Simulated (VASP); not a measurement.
# RbLuS2 (P1) in VASP: notebook

The runs below take RbLuS2 through single point, molecular dynamics, with PBE.

Everything below comes from runs of VASP 6.6.1. Logs are shortened: lines on timing, memory, paths and dates and some standing lists are left out, and cuts for length are marked.

## Step 1: The cell of the first run

The typed cell holds 4 atoms: a = 3.986 Å, b = 3.932 Å, c = 7.863 Å, α = 104.38°, β = 105.01°, γ = 57.74°.

## Step 2: Single point, PBE

Input file INCAR:

```
SYSTEM = RbLuS2
PREC = Accurate ; ENCUT = 520
EDIFF = 1E-6 ; ISMEAR = 0
SIGMA = 0.1 ; LREAL = .False.
LASPH = .True. ; NELM = 100
ALGO = Normal ; ISIF = 2
LWAVE = .False. ; LCHARG = .False.
GGA = PE ; NBANDS = 31
```

Input file KPOINTS:

```
regular mesh
0
Gamma
  4 4 2
  0 0 0
```

Input file POSCAR:

```
RbLuS2
1.0
    1.9390580000      3.4828390000     -0.0022860000
   -1.8842430000      3.4511910000      0.0175540000
   -0.0561160000     -2.2945300000      7.5205620000
Lu S Rb
1 2 1
Direct
    0.5327672665      0.4918709275      0.4855883914
    0.1912300299      0.2282122510      0.7222322100
    0.8118682909      0.7628217705      0.3200891579
    0.9794738394      0.0028356254      0.0304650504
```

Potentials or basis: VASP PAW PBE potentials, release 64 (Lu, S, Rb_sv).

Command:

```bash
$ cat potpaw_PBE.64/Lu/POTCAR potpaw_PBE.64/S/POTCAR potpaw_PBE.64/Rb_sv/POTCAR > POTCAR
$ mpirun -np 1 vasp_std > vasp.out
```

OUTCAR:

```text
SYSTEM = RbLuS2
   PREC = Accurate
   ENCUT = 520
   EDIFF = 1E-6
   ISMEAR = 0
   LREAL = .False.
   LASPH = .True.
   NELM = 100
   ISIF = 2
   GGA = PE

 ion  position               nearest neighbor table
   1  0.533  0.492  0.486-   3 2.56   3 2.58   3 2.60   2 2.64   2 2.85   2 3.19   4 3.99   4 4.06
                             4 4.29   4 4.60   4 4.66
   2  0.191  0.228  0.722-   1 2.64   1 2.85   1 3.19   4 3.21   4 3.24   4 3.27
   3  0.812  0.763  0.320-   1 2.56   1 2.58   1 2.60   4 3.01   4 3.14   4 3.30
   4  0.979  0.003  0.030-   3 3.01   3 3.14   2 3.21   2 3.24   2 3.27   3 3.30   1 3.99   1 4.06
                             1 4.29   1 4.60   1 4.66

  LATTYP: Found a triclinic cell.
 ALAT       =     3.9320985675
 B/A-ratio  =     1.0137693906
 C/A-ratio  =     2.0013004616
 COS(alpha) =     0.0079302337
 COS(beta)  =     0.2514401904
 COS(gamma) =     0.5337558714

  Lattice vectors:

 A1 = (   1.8842430000,  -3.4511910000,  -0.0175540000)
 A2 = (  -1.9390580000,  -3.4828390000,   0.0022860000)
 A3 = (   1.9403590000,  -1.1566610000,  -7.5381160000)

Analysis of symmetry for initial positions (statically):
=====================================================================
 Subroutine PRICEL returns:
 Original cell was already a primitive cell.

 Routine SETGRP: Setting up the symmetry group for a
 triclinic supercell.

 Subroutine GETGRP returns: Found  1 space group operations
 (whereof  1 operations were pure point group operations)
 out of a pool of  2 trial point group operations.

The static configuration has the point symmetry C_1 .

Analysis of symmetry for dynamics (positions and initial velocities):
=====================================================================
 Subroutine PRICEL returns:
 Original cell was already a primitive cell.

 Routine SETGRP: Setting up the symmetry group for a
 triclinic supercell.

 Subroutine GETGRP returns: Found  1 space group operations
 (whereof  1 operations were pure point group operations)
 out of a pool of  2 trial point group operations.

The dynamic configuration has the point symmetry C_1 .

 Subroutine INISYM returns: Found  1 space group operations
 (whereof  1 operations are pure point group operations),
 and found     1 'primitive' translations

----------------------------------------------------------------------------------------

                                     Primitive cell

  volume of cell :      99.7462

  direct lattice vectors                    reciprocal lattice vectors
     1.939058000  3.482839000 -0.002286000     0.260613192  0.142056360  0.045286130
    -1.884243000  3.451191000  0.017554000    -0.262542962  0.146197835  0.042646076
    -0.056116000 -2.294530000  7.520562000     0.000692028 -0.000298065  0.132883010

  length of vectors
     3.986241168  3.932098567  7.863006405     0.300250027  0.303514912  0.132885146

  position of ions in fractional coordinates (direct lattice)
     0.532767267  0.491870928  0.485588391
     0.191230030  0.228212251  0.722232210
     0.811868291  0.762821770  0.320089158
     0.979473839  0.002835625  0.030465050

  ion indices of the primitive-cell ions
   primitive index   ion index
                 1           1
                 2           2
                 3           3
                 4           4

----------------------------------------------------------------------------------------

 KPOINTS: regular mesh

Automatic generation of k-mesh.
 Grid dimensions read from file:
 generate k-points for:    4    4    2

 Generating k-lattice:

  Cartesian coordinates                     Fractional coordinates (reciprocal lattice)
     0.065153298  0.035514090  0.011321533     0.250000000 -0.000000000  0.000000000
    -0.065635741  0.036549459  0.010661519    -0.000000000  0.250000000  0.000000000
     0.000346014 -0.000149032  0.066441505     0.000000000 -0.000000000  0.500000000

  Length of vectors
     0.075062507  0.075878728  0.066442573

  Shift w.r.t. Gamma in fractional coordinates (k-lattice)
     0.000000000  0.000000000  0.000000000

 Subroutine IBZKPT returns following result:
 ===========================================

 Found     20 irreducible k-points:

 Following reciprocal coordinates:
            Coordinates               Weight
  0.000000  0.000000  0.000000      1.000000
  0.250000 -0.000000  0.000000      2.000000
  0.500000 -0.000000  0.000000      1.000000
  0.000000  0.250000  0.000000      2.000000
  0.250000  0.250000 -0.000000      2.000000
  0.500000  0.250000  0.000000      2.000000
[... 12 lines left out ...]
  0.250000  0.500000  0.500000      2.000000
  0.500000  0.500000  0.500000      1.000000
   k-points           NKPTS =     20   k-points in BZ     NKDIM =     20   number of bands    NBANDS=     31
   number of dos      NEDOS =    301   number of ions     NIONS =      4
   total plane-waves  NPLWV =  54000
   dimension x,y,z NGX =    30 NGY =   30 NGZ =   60
[... 50 lines left out ...]
 NGX is ok and might be reduce to    30
   NGX = 15   NGY = 15   NGZ = 29

 number of electron      45.9999997 magnetization

 Free energy of the ion-electron system (eV)
  ---------------------------------------------------
  ext. energy  EPLUGINS =         0.00000000
  ---------------------------------------------------
  free energy    TOTEN  =       -20.21502687 eV

  energy without entropy =      -20.21502687  energy(sigma->0) =      -20.21502687

 E-fermi :   3.1167     XC(G=0):  -9.4708

 val. band max:        2.6164678794   @ k =   0.0000   0.0000   0.0000
 cond. band min:       4.1015902601   @ k =   0.5000  -0.0000   0.5000
 fundamental gap:      1.4851223808
 Fermi energy:         3.1167237436

 k-point     1 :       0.0000    0.0000    0.0000
  band No.  band energies     occupation
      1     -52.9811      2.00000
      2     -23.8519      2.00000
      3     -23.7205      2.00000
      4     -23.6549      2.00000
      5     -23.5994      2.00000
      6     -10.3527      2.00000
[... 23 lines left out ...]
     30       7.7477      0.00000
     31       9.0294      0.00000

 k-point     2 :       0.2500   -0.0000    0.0000
  band No.  band energies     occupation
      1     -52.9791      2.00000
      2     -23.8123      2.00000
      3     -23.7252      2.00000
      4     -23.6704      2.00000
      5     -23.6599      2.00000
      6     -10.0880      2.00000
[... 23 lines left out ...]
     30       8.3875      0.00000
     31       9.0944      0.00000

 k-point     3 :       0.5000   -0.0000    0.0000
  band No.  band energies     occupation
      1     -52.9771      2.00000
      2     -23.7882      2.00000
      3     -23.7575      2.00000
      4     -23.7020      2.00000
      5     -23.6583      2.00000
      6      -9.8649      2.00000
[... 23 lines left out ...]
     30       9.2627      0.00000
     31       9.4094      0.00000

 k-point     4 :       0.0000    0.2500    0.0000
  band No.  band energies     occupation
      1     -52.9789      2.00000
      2     -23.8095      2.00000
      3     -23.7290      2.00000
      4     -23.6892      2.00000
      5     -23.6397      2.00000
      6     -10.0891      2.00000
[... 23 lines left out ...]
     30       8.5852      0.00000
     31       9.2223      0.00000

 k-point     5 :       0.2500    0.2500   -0.0000
  band No.  band energies     occupation
      1     -52.9795      2.00000
      2     -23.8187      2.00000
      3     -23.7436      2.00000
      4     -23.6850      2.00000
      5     -23.6130      2.00000
      6     -10.1367      2.00000
[... 23 lines left out ...]
     30       8.8248      0.00000
     31       9.2650      0.00000
[... 406 lines left out ...]
     30       9.1936      0.00000
     31       9.8531      0.00000

 k-point    18 :       0.0000    0.5000    0.5000
  band No.  band energies     occupation
      1     -52.9768      2.00000
      2     -23.7936      2.00000
      3     -23.7601      2.00000
      4     -23.7028      2.00000
      5     -23.6490      2.00000
      6      -9.8512      2.00000
[... 23 lines left out ...]
     30       9.0283      0.00000
     31       9.4452      0.00000

 k-point    19 :       0.2500    0.5000    0.5000
  band No.  band energies     occupation
      1     -52.9774      2.00000
      2     -23.7853      2.00000
      3     -23.7653      2.00000
      4     -23.6893      2.00000
      5     -23.6596      2.00000
      6      -9.8705      2.00000
[... 23 lines left out ...]
     30       8.6724      0.00000
     31       9.5105      0.00000

 k-point    20 :       0.5000    0.5000    0.5000
  band No.  band energies     occupation
      1     -52.9780      2.00000
      2     -23.8094      2.00000
      3     -23.7747      2.00000
      4     -23.6820      2.00000
      5     -23.6259      2.00000
      6      -9.9459      2.00000
[... 23 lines left out ...]
     30       9.3322      0.00000
     31       9.5995      0.00000

------------------------ aborting loop because EDIFF is reached ----------------------------------------

  FORCE on cell =-STRESS in cart. coord.  units (eV):
  Direction    XX          YY          ZZ          XY          YZ          ZX
  --------------------------------------------------------------------------------------
  -------------------------------------------------------------------------------------
  Total        3.5994374      3.0679695      1.8661109     -0.2533400      0.2981232      0.7179623
  in kB       57.8161107     49.2793855     29.9744831     -4.0692843      4.7886156     11.5322983
  external PRESSURE =      45.6899931 kB  Pullay stress =       0.0000000 kB

 VOLUME and BASIS-vectors are now :
 -----------------------------------------------------------------------------
  energy-cutoff  :      520.00
  volume of cell :       99.75
      direct lattice vectors                 reciprocal lattice vectors
     1.939058000  3.482839000 -0.002286000     0.260613192  0.142056360  0.045286130
    -1.884243000  3.451191000  0.017554000    -0.262542962  0.146197835  0.042646076
    -0.056116000 -2.294530000  7.520562000     0.000692028 -0.000298065  0.132883010

 POSITION                                       TOTAL-FORCE (eV/Angst)
 -----------------------------------------------------------------------------------
      0.07901      2.43889      3.65931        -0.102482      0.160469      2.903487
     -0.09973     -0.20356      5.43516         0.393919      0.292238     -1.155918
      0.11896      4.72580      2.41878        -0.376331     -0.687367     -0.635845
      1.89220      3.35123      0.22692         0.084893      0.234661     -1.111724
 -----------------------------------------------------------------------------------
    total drift:                               -0.000185     -0.000108     -0.000101

  FREE ENERGIE OF THE ION-ELECTRON SYSTEM (eV)
  ---------------------------------------------------
  free  energy   TOTEN  =       -20.2150268709 eV

  energy  without entropy=      -20.2150268709  energy(sigma->0) =      -20.21502687
```

Run time: 35 s. Hardware: 1 thread of Intel Xeon 6975P-C (Granite Rapids), shared host; peak memory 0.26 GiB.

What came out:

```
Free energy            : -20.2150 eV
Pressure               : 4.6 GPa
Largest force          : 2.910 eV/Å
Band gap on the k mesh : 1.49 eV (least direct gap 2.14 eV)
```

Forces in eV/Å, atoms in the order of the input:
```
Lu  -0.102  0.160  2.903
S    0.394  0.292 -1.156
S   -0.376 -0.687 -0.636
Rb   0.085  0.235 -1.112
```

Caveat: the k points lie up to 0.47 Å⁻¹ apart; spin-orbit coupling is left out, which moves the levels of the heavy elements; forces of over 1 eV/Å act on the atoms, so gaps and moduli don't describe the material at rest.

## Step 3: Single point, PBE

Input file INCAR:

```
SYSTEM = RbLuS2
PREC = Accurate
ENCUT = 520
EDIFF = 1E-7
ISMEAR = 0
SIGMA = 0.1
LREAL = .FALSE.
LASPH = .TRUE.
NELM = 100
ALGO = Normal
ISIF = 2
LWAVE = .FALSE.
LCHARG = .FALSE.
GGA = PE
NBANDS = 31
```

Input file KPOINTS:

```
regular mesh
0
G
  4 4 2
  0 0 0
```

Input file POSCAR:

```
RbLuS2
1.0
    1.9390580000      3.4828390000     -0.0022860000
   -1.8842430000      3.4511910000      0.0175540000
   -0.0561160000     -2.2945300000      7.5205620000
Lu S Rb
1 2 1
Direct
    0.5315508994      0.4918900104      0.4888750984
    0.2361422546      0.2096024653      0.7316015026
    0.7641341623      0.8096170467      0.3241536727
    0.9830229025     -0.0077764867      0.0186972328
```

Potentials or basis: VASP PAW PBE potentials, release 64 (Lu, S, Rb_sv).

Command:

```bash
$ cat potpaw_PBE.64/Lu/POTCAR potpaw_PBE.64/S/POTCAR potpaw_PBE.64/Rb_sv/POTCAR > POTCAR
$ mpirun -np 1 vasp_std > vasp.out
```

It took 37 s on 1 thread of Intel Xeon 6975P-C (Granite Rapids), shared host; peak memory 0.26 GiB.

It converged, with:

```yaml
Free_energy: -20.2027 eV
Pressure: 4.3 GPa
Largest_force: 3.421 eV/Å
Band_gap_on_the_k_mesh: 1.51 eV (least direct gap 2.24 eV)
```

Forces on the atoms (eV/Å):
```
Lu  -0.975  0.400  3.255
S   -0.187  0.087 -1.770
S    1.107 -0.706 -0.985
Rb   0.055  0.219 -0.500
```

Stress tensor (GPa, compression positive):
```
 6.10 -1.83 -2.10
-1.83  4.59  0.90
-2.10  0.90  2.12
```

Levels at points of the mesh, in eV from the valence-band top:
```tsv
k point	band 19	band 20	band 21	band 22	band 23	band 24	band 25	band 26	band 27	band 28
(0.00, 0.00, 0.00)	-2.73	-2.49	-0.85	-0.08	0.00	2.82	3.04	3.21	3.41	4.55
(0.50, 0.00, 0.00)	-2.96	-2.71	-2.11	-1.53	-0.68	2.12	3.98	4.70	5.30	5.38
(0.00, 0.50, 0.00)	-2.81	-2.57	-2.11	-1.56	-0.86	1.92	4.02	4.35	4.91	5.23
(0.50, 0.50, 0.00)	-2.83	-2.42	-2.13	-1.15	-0.59	1.66	4.26	4.72	4.98	5.25
(0.00, 0.00, 0.50)	-2.71	-2.47	-1.61	-0.19	-0.08	3.05	3.18	3.48	3.96	4.62
(0.50, 0.00, 0.50)	-2.86	-2.74	-2.12	-1.32	-0.60	1.77	4.28	4.85	5.07	5.41
(0.00, 0.50, 0.50)	-2.75	-2.57	-2.06	-1.38	-0.79	1.51	4.15	4.62	4.99	5.27
(0.50, 0.50, 0.50)	-3.01	-2.40	-1.92	-1.52	-0.65	2.06	3.84	4.56	4.99	5.10
```

Caveat: the k points lie up to 0.47 Å⁻¹ apart; spin-orbit coupling is left out, which moves the levels of the heavy elements; forces of over 1 eV/Å act on the atoms, so gaps and moduli don't describe the material at rest. A k mesh can miss the band edges.

## Step 4: Molecular dynamics, PBE

Input file INCAR:

```
  ALGO = Normal
  ANDERSEN_PROB = 0.0
  EDIFF = 1E-5
  ENCUT = 520
  GGA = PE
  IBRION = 0
  ISIF = 2
  ISMEAR = 0
  ISYM = 0
  LASPH = T
  LCHARG = F
  LREAL = F
  LWAVE = F
  MDALGO = 1
  NBANDS = 31
  NELM = 100
  NELMIN = 4
  NSW = 40
  POTIM = 1.0
  PREC = Accurate
  RANDOM_SEED = 408562 0 0
  SIGMA = 0.1
  TEBEG = 900.0
  TEEND = 900.0
```

Input file KPOINTS:

```
k-points
0
Gamma
  4 4 2
```

Input file POSCAR:

```
RbLuS2
1.0
    1.9390580000      3.4828390000     -0.0022860000
   -1.8842430000      3.4511910000      0.0175540000
   -0.0561160000     -2.2945300000      7.5205620000
Lu S Rb
1 2 1
Direct
    0.5357720000      0.4961880000      0.4903000000
    0.1597360000      0.2329940000      0.6959710000
    0.8353510000      0.7112430000      0.3066170000
    0.9763280000      0.0115520000      0.0357240000
```

Command:

```bash
$ cat potpaw_PBE.64/Lu/POTCAR potpaw_PBE.64/S/POTCAR potpaw_PBE.64/Rb_sv/POTCAR > POTCAR
$ mpirun -np 1 vasp_std > vasp.out
```

It took 5.8 min on 1 thread of Intel Xeon 6975P-C (Granite Rapids), shared host; peak memory 0.32 GiB.

The path:
| step | potential energy change (eV) | largest force (eV/Å) | pressure (GPa) | volume (Å³) | temperature (K) |
| --- | --- | --- | --- | --- | --- |
| 1 | 0.0000 | 1.8947 | 6.61 | 99.75 | 907 |
| 2 | -0.0062 | 1.9053 | 6.61 | 99.75 | 923 |
| 3 | -0.0133 | 1.9116 | 6.63 | 99.75 | 941 |
| 4 | -0.0211 | 1.9079 | 6.68 | 99.75 | 961 |
| 5 | -0.0296 | 1.9013 | 6.65 | 99.75 | 983 |
| 6 | -0.0386 | 1.8840 | 6.77 | 99.75 | 1006 |
| 7 | -0.0481 | 1.8642 | 6.64 | 99.75 | 1031 |
| 8 | -0.0579 | 1.8336 | 6.68 | 99.75 | 1056 |
| 9 | -0.0679 | 1.8006 | 6.62 | 99.75 | 1082 |
| 10 | -0.0779 | 1.7587 | 6.65 | 99.75 | 1108 |
| 11 | -0.0880 | 1.7113 | 6.59 | 99.75 | 1133 |
| 12 | -0.0978 | 1.6607 | 6.62 | 99.75 | 1159 |
| 13 | -0.1074 | 1.6585 | 6.54 | 99.75 | 1184 |
| 14 | -0.1165 | 1.7006 | 6.59 | 99.75 | 1207 |
| 15 | -0.1252 | 1.7410 | 6.50 | 99.75 | 1230 |
| 16 | -0.1332 | 1.7790 | 6.53 | 99.75 | 1250 |
| 17 | -0.1405 | 1.8159 | 6.47 | 99.75 | 1269 |
| 18 | -0.1471 | 1.8503 | 6.42 | 99.75 | 1286 |
| 19 | -0.1529 | 1.8830 | 6.42 | 99.75 | 1301 |
| 20 | -0.1577 | 1.9135 | 6.41 | 99.75 | 1314 |
| 21 | -0.1617 | 1.9414 | 6.33 | 99.75 | 1324 |
| 22 | -0.1648 | 1.9667 | 6.31 | 99.75 | 1332 |
| 23 | -0.1669 | 1.9883 | 6.29 | 99.75 | 1337 |
| 24 | -0.1681 | 2.0085 | 6.22 | 99.75 | 1340 |
| 25 | -0.1684 | 2.0241 | 6.33 | 99.75 | 1341 |
| 26 | -0.1678 | 2.0370 | 6.28 | 99.75 | 1340 |
| 27 | -0.1664 | 2.0444 | 6.33 | 99.75 | 1336 |
| 28 | -0.1642 | 2.0484 | 6.23 | 99.75 | 1330 |
| 29 | -0.1612 | 2.0482 | 6.18 | 99.75 | 1323 |
| 30 | -0.1576 | 2.0431 | 6.18 | 99.75 | 1313 |
| 31 | -0.1533 | 2.0340 | 6.16 | 99.75 | 1302 |
| 32 | -0.1484 | 2.0200 | 6.24 | 99.75 | 1290 |
| 33 | -0.1430 | 2.0020 | 6.10 | 99.75 | 1276 |
| 34 | -0.1371 | 1.9788 | 6.16 | 99.75 | 1261 |
| 35 | -0.1308 | 1.9521 | 6.10 | 99.75 | 1245 |
| 36 | -0.1242 | 1.9210 | 6.12 | 99.75 | 1227 |
| 37 | -0.1172 | 1.8862 | 6.07 | 99.75 | 1210 |
| 38 | -0.1101 | 1.8477 | 6.11 | 99.75 | 1191 |
| 39 | -0.1027 | 1.8059 | 6.04 | 99.75 | 1172 |
| 40 | -0.0953 | 1.7612 | 6.08 | 99.75 | 1153 |

Caveat: the k points lie up to 0.47 Å⁻¹ apart; spin-orbit coupling is left out, which moves the levels of the heavy elements.

## Step 5: Overview

| task | cell | gap on the mesh (eV) | pressure (GPa) | largest force (eV/Å) |
| --- | --- | --- | --- | --- |
| single point | as given, atomic positions A | 1.49 | 4.6 | 2.91 |
| single point | as given, atomic positions B | 1.51 | 4.3 | 3.42 |
| molecular dynamics | as given, atomic positions C | - | - | - |

Alike in all rows: level PBE; potentials or basis VASP PAW PBE potentials, release 64 (Lu, S, Rb_sv); no spin polarisation; k mesh 4 × 4 × 2; cutoff (eV) 520; smearing gaussian 0.1 eV.

Caveats: all runs use coarse meshes; spin-orbit coupling is left out, which moves the levels of the heavy elements; forces of over 1 eV/Å act on the atoms, so gaps and moduli don't describe the material at rest (at least some runs).

Absolute energies hang on the potentials; compare differences alone.
